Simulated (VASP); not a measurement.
CuF2: single point with LDA+U

CuF2:

```
Cu F
1.0
     2.59395   -1.59014    0.00000
     2.59395    1.59014    0.00000
    -0.00255    0.00000    3.65801
Cu F
1 2
Direct
  0.00000 0.00000 0.00000
  0.68790 0.68790 0.28890
  0.31210 0.31210 0.71110
```

The cell comes from a database or a generator and needn't be the stable form of this composition.

| Item | Value |
| --- | --- |
| Program | VASP 6.6.1 |
| Task | single point |
| Functional | LDA |
| Potentials or basis | VASP PAW LDA potentials, release 64 (Cu, F) |
| Cutoff | 520 eV |
| k mesh | 7 × 7 × 5 |
| Occupations | gaussian, width 0.05 eV |
| Spin | no spin polarisation |
| Hubbard terms | Cu d U = 3 eV |
| Further INCAR settings | ALGO = Normal; EDIFF = 1e-06 |

The pressure is -6.1 GPa, the largest force is 1.846 eV/Å and the band gap on the k mesh is none (metal or under the smearing width).

Forces on the atoms (eV/Å):
```
Cu   0.000  0.000  0.000
F    0.104  0.000 -1.843
F   -0.104  0.000  1.843
```

Stress tensor (GPa, compression positive):
```
-11.87   0.00   5.76
  0.00  -1.07   0.00
  5.76   0.00  -5.36
```

Levels at points of the mesh, in eV from the Fermi level:
| k point | band 9 | band 10 | band 11 | band 12 | band 13 | band 14 | band 15 | band 16 |
| --- | --- | --- | --- | --- | --- | --- | --- | --- |
| (0.00, 0.00, 0.00) | -1.99 | -1.77 | -1.38 | -0.48 | -0.02 | 3.46 | 10.11 | 15.35 |

Eigenvalues of the final occupation matrices:
| site | spin | trace | eigenvalues |
| --- | --- | --- | --- |
| site 1 d | 1 | 4.60 | 0.72 0.96 0.97 0.97 0.98 |
| site 1 d | 2 | 4.60 | 0.72 0.96 0.97 0.97 0.98 |

It took 10 s on 1 thread of Intel(R) Xeon(R) 6975P-C (Granite Rapids), with other jobs on the host, peak memory 0.14 GiB.

Caveat: an odd number of electrons without spin polarisation forces a metal; a magnetic or distorted state may lie lower; the run has no spin polarisation; U without spin polarisation on a metal has little footing.
